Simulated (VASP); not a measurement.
OSZICAR of a VASP run on Sn24O47:

**OSZICAR**
```
...
RMM:   3    -0.450921779363E+03   -0.68614E-05   -0.71716E-04   929   0.632E-02    0.319E-02
RMM:   4    -0.450921760386E+03    0.18977E-04   -0.23298E-04   884   0.304E-02    0.844E-03
RMM:   5    -0.450921766238E+03   -0.58516E-05   -0.54710E-05   688   0.123E-02
   9 F= -.45092177E+03 E0= -.45092177E+03  d E =-.479601E-01  mag=     2.0000
       N       E                     dE             d eps       ncg     rms          rms(c)
DAV:   1    -0.450925459714E+03   -0.36993E-02   -0.13575E+01   920   0.906E+00    0.613E-01
RMM:   2    -0.450948790801E+03   -0.23331E-01   -0.27231E-01   904   0.119E+00    0.265E-01
RMM:   3    -0.450949414380E+03   -0.62358E-03   -0.22462E-02   923   0.355E-01    0.172E-01
RMM:   4    -0.450949023072E+03    0.39131E-03   -0.71284E-03   916   0.166E-01    0.451E-02
RMM:   5    -0.450949217664E+03   -0.19459E-03   -0.18385E-03  1068   0.683E-02    0.275E-02
RMM:   6    -0.450949239362E+03   -0.21698E-04   -0.17220E-04   916   0.258E-02    0.165E-02
RMM:   7    -0.450949244711E+03   -0.53491E-05   -0.36624E-05   640   0.114E-02
  10 F= -.45094924E+03 E0= -.45094924E+03  d E =-.274785E-01  mag=     2.0000
       N       E                     dE             d eps       ncg     rms          rms(c)
DAV:   1    -0.450949166421E+03    0.72940E-04   -0.48681E-01   960   0.172E+00    0.116E-01
RMM:   2    -0.450949997397E+03   -0.83098E-03   -0.97106E-03   904   0.224E-01    0.500E-02
RMM:   3    -0.450950020716E+03   -0.23319E-04   -0.82011E-04   929   0.673E-02    0.324E-02
RMM:   4    -0.450950007570E+03    0.13146E-04   -0.25705E-04   899   0.314E-02    0.842E-03
RMM:   5    -0.450950014143E+03   -0.65729E-05   -0.61410E-05   729   0.129E-02
  11 F= -.45095001E+03 E0= -.45095001E+03  d E =-.282479E-01  mag=     2.0000
       N       E                     dE             d eps       ncg     rms          rms(c)
DAV:   1    -0.450949088649E+03    0.91892E-03   -0.73553E+00   920   0.668E+00    0.451E-01
RMM:   2    -0.450962109786E+03   -0.13021E-01   -0.15020E-01   904   0.887E-01    0.188E-01
RMM:   3    -0.450962552114E+03   -0.44233E-03   -0.12445E-02   927   0.264E-01    0.123E-01
RMM:   4    -0.450962362875E+03    0.18924E-03   -0.37060E-03   913   0.121E-01    0.323E-02
RMM:   5    -0.450962471423E+03   -0.10855E-03   -0.99981E-04  1076   0.500E-02    0.197E-02
RMM:   6    -0.450962481828E+03   -0.10404E-04   -0.82178E-05   813   0.185E-02    0.114E-02
RMM:   7    -0.450962484393E+03   -0.25655E-05   -0.18055E-05   544   0.825E-03
  12 F= -.45096248E+03 E0= -.45096248E+03  d E =-.124703E-01  mag=     2.0000
       N       E                     dE             d eps       ncg     rms          rms(c)
DAV:   1    -0.450962468467E+03    0.13360E-04   -0.74611E-02  1040   0.673E-01    0.452E-02
RMM:   2    -0.450962599678E+03   -0.13121E-03   -0.15259E-03   904   0.894E-02    0.190E-02
RMM:   3    -0.450962604146E+03   -0.44681E-05   -0.13277E-04   902   0.267E-02    0.124E-02
RMM:   4    -0.450962601940E+03    0.22062E-05   -0.38347E-05   682   0.123E-02
  13 F= -.45096260E+03 E0= -.45096260E+03  d E =-.125878E-01  mag=     2.0000
       N       E                     dE             d eps       ncg     rms          rms(c)
DAV:   1    -0.450961382055E+03    0.12221E-02   -0.33508E+00   912   0.455E+00    0.303E-01
RMM:   2    -0.450967375658E+03   -0.59936E-02   -0.68906E-02   904   0.609E-01    0.127E-01
RMM:   3    -0.450967548625E+03   -0.17297E-03   -0.55854E-03   923   0.178E-01    0.832E-02
RMM:   4    -0.450967435200E+03    0.11343E-03   -0.17368E-03   911   0.826E-02    0.216E-02
RMM:   5    -0.450967487322E+03   -0.52123E-04   -0.50061E-04  1075   0.342E-02    0.136E-02
RMM:   6    -0.450967492100E+03   -0.47779E-05   -0.34980E-05   626   0.126E-02
  14 F= -.45096749E+03 E0= -.45096749E+03  d E =-.489016E-02  mag=     2.0000
       N       E                     dE             d eps       ncg     rms          rms(c)
DAV:   1    -0.450967494206E+03   -0.68841E-05   -0.29525E-04   928   0.428E-02    0.396E-03
RMM:   2    -0.450967495179E+03   -0.97296E-06   -0.10066E-05   524   0.735E-03    0.211E-03
RMM:   3    -0.450967495326E+03   -0.14673E-06   -0.12233E-06   484   0.254E-03    0.140E-03
RMM:   4    -0.450967495329E+03   -0.29686E-08   -0.17922E-07   200   0.140E-03
  15 F= -.45096750E+03 E0= -.45096750E+03  d E =-.489339E-02  mag=     2.0000
       N       E                     dE             d eps       ncg     rms          rms(c)
DAV:   1    -0.450965608930E+03    0.18864E-02   -0.24165E+00   960   0.385E+00    0.256E-01
RMM:   2    -0.450970016199E+03   -0.44073E-02   -0.48576E-02   904   0.506E-01    0.100E-01
RMM:   3    -0.450970169756E+03   -0.15356E-03   -0.37440E-03   917   0.147E-01    0.647E-02
RMM:   4    -0.450970127449E+03    0.42307E-04   -0.10950E-03   923   0.652E-02    0.165E-02
RMM:   5    -0.450970160428E+03   -0.32979E-04   -0.28698E-04  1022   0.266E-02    0.104E-02
RMM:   6    -0.450970162802E+03   -0.23743E-05   -0.18472E-05   540   0.966E-03
  16 F= -.45097016E+03 E0= -.45097016E+03  d E =-.266747E-02  mag=     2.0000
       N       E                     dE             d eps       ncg     rms          rms(c)
DAV:   1    -0.450970163490E+03   -0.30623E-05   -0.26907E-03  1088   0.129E-01    0.852E-03
RMM:   2    -0.450970168793E+03   -0.53029E-05   -0.58729E-05   763   0.173E-02    0.366E-03
RMM:   3    -0.450970169039E+03   -0.24600E-06   -0.53000E-06   513   0.525E-03    0.240E-03
RMM:   4    -0.450970168990E+03    0.48549E-07   -0.13877E-06   433   0.237E-03
  17 F= -.45097017E+03 E0= -.45097017E+03  d E =-.267366E-02  mag=     2.0000
       N       E                     dE             d eps       ncg     rms          rms(c)
DAV:   1    -0.450969493135E+03    0.67590E-03   -0.10814E+00   944   0.255E+00    0.170E-01
RMM:   2    -0.450971393331E+03   -0.19002E-02   -0.21312E-02   904   0.333E-01    0.694E-02
RMM:   3    -0.450971476908E+03   -0.83577E-04   -0.17150E-03   924   0.975E-02    0.442E-02
RMM:   4    -0.450971454914E+03    0.21994E-04   -0.50745E-04   921   0.436E-02    0.122E-02
RMM:   5    -0.450971469666E+03   -0.14752E-04   -0.13234E-04   890   0.183E-02    0.735E-03
RMM:   6    -0.450971471302E+03   -0.16362E-05   -0.10770E-05   528   0.683E-03
  18 F= -.45097147E+03 E0= -.45097147E+03  d E =-.130231E-02  mag=     2.0000
       N       E                     dE             d eps       ncg     rms          rms(c)
DAV:   1    -0.450971472259E+03   -0.25924E-05   -0.73473E-04   984   0.668E-02    0.490E-03
RMM:   2    -0.450971473952E+03   -0.16939E-05   -0.17916E-05   542   0.962E-03    0.221E-03
RMM:   3    -0.450971474112E+03   -0.15993E-06   -0.17429E-06   456   0.300E-03    0.146E-03
RMM:   4    -0.450971474104E+03    0.85820E-08   -0.24551E-07   199   0.150E-03
  19 F= -.45097147E+03 E0= -.45097147E+03  d E =-.130511E-02  mag=     2.0000
       N       E                     dE             d eps       ncg     rms          rms(c)
DAV:   1    -0.450970879413E+03    0.59470E-03   -0.80065E-01   944   0.220E+00    0.144E-01
RMM:   2    -0.450972292351E+03   -0.14129E-02   -0.15642E-02   904   0.284E-01    0.570E-02
RMM:   3    -0.450972351268E+03   -0.58917E-04   -0.11793E-03   917   0.820E-02    0.373E-02
RMM:   4    -0.450972336777E+03    0.14491E-04   -0.34017E-04   912   0.364E-02    0.980E-03
RMM:   5    -0.450972347697E+03   -0.10920E-04   -0.91998E-05   781   0.153E-02    0.591E-03
RMM:   6    -0.450972348786E+03   -0.10884E-05   -0.75983E-06   528   0.571E-03
  20 F= -.45097235E+03 E0= -.45097235E+03  d E =-.874682E-03  mag=     2.0000
       N       E                     dE             d eps       ncg     rms          rms(c)
DAV:   1    -0.450972325339E+03    0.22359E-04   -0.27856E-02   984   0.411E-01    0.268E-02
RMM:   2    -0.450972375320E+03   -0.49982E-04   -0.55207E-04   904   0.532E-02    0.107E-02
RMM:   3    -0.450972377688E+03   -0.23678E-05   -0.43745E-05   676   0.155E-02    0.705E-03
RMM:   4    -0.450972377219E+03    0.46888E-06   -0.11291E-05   531   0.667E-03
  21 F= -.45097238E+03 E0= -.45097238E+03  d E =-.903116E-03  mag=     2.0000
       N       E                     dE             d eps       ncg     rms          rms(c)
DAV:   1    -0.450972155769E+03    0.22192E-03   -0.22400E-01   944   0.116E+00    0.815E-02
RMM:   2    -0.450972562343E+03   -0.40657E-03   -0.47249E-03   904   0.157E-01    0.354E-02
RMM:   3    -0.450972576136E+03   -0.13792E-04   -0.39916E-04   931   0.464E-02    0.223E-02
RMM:   4    -0.450972568547E+03    0.75887E-05   -0.12345E-04   879   0.215E-02    0.666E-03
RMM:   5    -0.450972571057E+03   -0.25097E-05   -0.26491E-05   591   0.888E-03
  22 F= -.45097257E+03 E0= -.45097257E+03  d E =-.193837E-03  mag=     2.0000
       N       E                     dE             d eps       ncg     rms          rms(c)
DAV:   1    -0.450972570499E+03   -0.19525E-05   -0.16917E-02   976   0.320E-01    0.220E-02
RMM:   2    -0.450972600362E+03   -0.29863E-04   -0.34699E-04   904   0.426E-02    0.969E-03
RMM:   3    -0.450972601011E+03   -0.64900E-06   -0.26255E-05   567   0.123E-02    0.610E-03
RMM:   4    -0.450972600287E+03    0.72405E-06   -0.68765E-06   498   0.546E-03
  23 F= -.45097260E+03 E0= -.45097260E+03  d E =-.223068E-03  mag=     2.0000
       N       E                     dE             d eps       ncg     rms          rms(c)
DAV:   1    -0.450972509222E+03    0.91789E-04   -0.10404E-01   944   0.799E-01    0.556E-02
RMM:   2    -0.450972702353E+03   -0.19313E-03   -0.21508E-03   904   0.107E-01    0.215E-02
RMM:   3    -0.450972709741E+03   -0.73876E-05   -0.16984E-04   920   0.313E-02    0.139E-02
RMM:   4    -0.450972707303E+03    0.24378E-05   -0.47177E-05   693   0.138E-02
  24 F= -.45097271E+03 E0= -.45097271E+03  d E =-.107015E-03  mag=     2.0000
```

**Question.** Which electronic solver shows in the log?

**Answer.** Both blocked Davidson (DAV) and RMM-DIIS (RMM): each ionic step opens with a Davidson step and goes on with RMM-DIIS. The INCAR had ALGO = Fast.

**Question.** How was spin treated?

**Answer.** Collinear spin (ISPIN = 2): the summary line carries one mag value, 2.00 μB in the cell.

**Question.** Can the final energy be trusted as converged?

**Answer.** The run converged. It stopped with EDIFF = 1E-5, NELM = 100, NSW = 60 and EDIFFG = -0.03 after 24 ionic steps (PBE GGA, plane waves, VASP's PBE PAW potentials (set 64)).  The cell is charged, with a uniform compensating background. The supercell is sampled at Γ alone, which is coarse: total energies, pressure and levels can be off, energies of defects by several tenths of an eV.

The cell is a supercell with a defect, built from SnO2 (rutile): vac_O, charge +2. The total moment is imposed (NUPDOWN = 2). The highest filled spin-up level (3.94 eV) lies above the lowest empty spin-down level (3.59 eV), so this is an excited spin state, and its energy isn't that of the vacancy's ground state.
